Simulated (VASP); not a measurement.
These are revPBE GGA, VASP's PBE PAW potentials (set 64) (plane waves; VASP 6.6.1) values and carry that method's errors.

VASP input:

**INCAR**
```
# general
SYSTEM   =  TlBr
PREC     =  Accurate
ENCUT    =  520   # plane-wave cut-off (eV)
LREAL    =  .False.   # projection in real space or not
LASPH    =  .True.   # aspherical one-centre terms
ICHARG   =  11

# electronic loop
EDIFF    =  1E-7
NELM     =  100   # most electronic steps
ALGO     =  Normal   # blocked Davidson
LMAXMIX  =  4

# smearing
ISMEAR   =  0
SIGMA    =  0.05   # width (eV)

# functional
GGA      =  RE

# output
LWAVE    =  .False.
LCHARG   =  .False.
LORBIT   =  11
```

### POSCAR
```
TlBr
1
    4.1595990773     0.0000000000     0.0000000000
    0.0000000000     4.1595990773     0.0000000000
    0.0000000000     0.0000000000     4.1595990773
Tl Br
1 1
Direct
  0.0000000000   0.0000000000   0.0000000000
  0.5000000000   0.5000000000   0.5000000000
```

KPOINTS:
```
k-points along high-symmetry lines
15
Line-mode
Reciprocal
  0.000000   0.000000   0.000000 ! GAMMA
  0.000000   0.500000   0.000000 ! X

  0.000000   0.500000   0.000000 ! X
  0.500000   0.500000   0.000000 ! M

  0.500000   0.500000   0.000000 ! M
  0.000000   0.000000   0.000000 ! GAMMA

  0.000000   0.000000   0.000000 ! GAMMA
  0.500000   0.500000   0.500000 ! R

  0.500000   0.500000   0.500000 ! R
  0.000000   0.500000   0.000000 ! X

  0.500000   0.500000   0.500000 ! R
  0.500000   0.500000   0.000000 ! M
```

POTCAR, in this order: Tl_d Br (PBE.64 set). Program: vasp_std. Read from the step before: CHGCAR.

Output of the run:

**OSZICAR**
```
       N       E                     dE             d eps       ncg     rms          rms(c)
DAV:   1     0.967242043304E+02    0.96724E+02   -0.97296E+03  2544   0.122E+03
DAV:   2    -0.778089370956E+00   -0.97502E+02   -0.94447E+02  3156   0.243E+02
DAV:   3    -0.489901438420E+01   -0.41209E+01   -0.41152E+01  2754   0.438E+01
DAV:   4    -0.492506493176E+01   -0.26051E-01   -0.26047E-01  3090   0.420E+00
DAV:   5    -0.492530009332E+01   -0.23516E-03   -0.23516E-03  2886   0.406E-01
DAV:   6    -0.492530517885E+01   -0.50855E-05   -0.50855E-05  3060   0.565E-02
DAV:   7    -0.492530532406E+01   -0.14520E-06   -0.14520E-06  2996   0.904E-03
DAV:   8    -0.492530532791E+01   -0.38588E-08   -0.38788E-08  2202   0.152E-03
   1 F= -.49253053E+01 E0= -.49253053E+01  d E =-.480826E-15
```

File OUTCAR:
```
 val. band max:        1.1793206992   @ k =   0.0000   0.5000   0.0000

 cond. band min:       3.4714332965   @ k =   0.0000   0.5000   0.0000



 k-point     1 :       0.0000    0.0000    0.0000
  band No.  band energies     occupation
      1     -11.8203      2.00000
      2      -8.7792      2.00000
      3      -8.7792      2.00000
      4      -8.6607      2.00000
      5      -8.6607      2.00000
      6      -8.6607      2.00000
      7      -3.1410      2.00000
      8       0.4120      2.00000
      9       0.4120      2.00000
     10       0.4120      2.00000
     11       8.0191      0.00000
     12       8.0191      0.00000
     13       8.0191      0.00000
     14       8.6400      0.00000

 k-point     2 :       0.0000    0.0357    0.0000
  band No.  band energies     occupation
      1     -11.8185      2.00000
      2      -8.7791      2.00000
      3      -8.7781      2.00000
      4      -8.6612      2.00000
      5      -8.6612      2.00000
      6      -8.6607      2.00000
      7      -3.1466      2.00000
      8       0.4145      2.00000
      9       0.4162      2.00000
     10       0.4162      2.00000
     11       7.8392      0.00000
     12       8.0065      0.00000
     13       8.0065      0.00000
     14       8.6482      0.00000

 k-point     3 :       0.0000    0.0714    0.0000
  band No.  band energies     occupation
      1     -11.8132      2.00000
      2      -8.7789      2.00000
      3      -8.7748      2.00000
      4      -8.6625      2.00000
      5      -8.6625      2.00000
      6      -8.6606      2.00000
      7      -3.1631      2.00000
      8       0.4226      2.00000
      9       0.4286      2.00000
     10       0.4286      2.00000
     11       7.4782      0.00000
     12       7.9694      0.00000
     13       7.9694      0.00000
     14       8.6727      0.00000

 k-point     4 :       0.0000    0.1071    0.0000
  band No.  band energies     occupation
      1     -11.8047      2.00000
...
```

The density is held fixed in this step, so its total energy and stress have no physical meaning. Unless said otherwise, spin-orbit coupling is left out, though it shifts the bands of the heavy elements here.

The compound is TlBr in the CsCl type structure. It was relaxed first, which changed the volume by +13 %.
